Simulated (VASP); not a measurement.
Consider the following.

```
CELL_PARAMETERS angstrom
      0.00000     3.32734     3.32734
      3.32734     0.00000     3.32734
      3.32734     3.32734     0.00000
ATOMIC_POSITIONS crystal
  Mg 0.00000 0.00000 0.00000
  Te 0.25000 0.25000 0.25000
```

Method: vdW-DF2, VASP's PBE PAW potentials (set 64) (plane waves; VASP). Numerical set-up: 520 eV cut-off, 7×7×7 Γ-centred mesh, Gaussian smearing of 0.050 eV, potentials Mg Te.

Unless said otherwise, spin-orbit coupling is left out, though it shifts the bands of the heavy elements here.

Q: Estimate the energy per atom (σ→0), band gap (on the k-mesh) with the smallest direct gap where there is one.

A: 
| Property | Result |
|---|---|
| band gap (on the k-mesh) | 1.95 eV |
| smallest direct gap (on the k-mesh) | 1.95 eV |
| energy per atom (σ→0) | -1.371 eV/atom |

The compound is MgTe in the zinc blende structure, whereas wurtzite is the usual form. This cell is one point of a volume scan, at 1.03 of the reference volume.
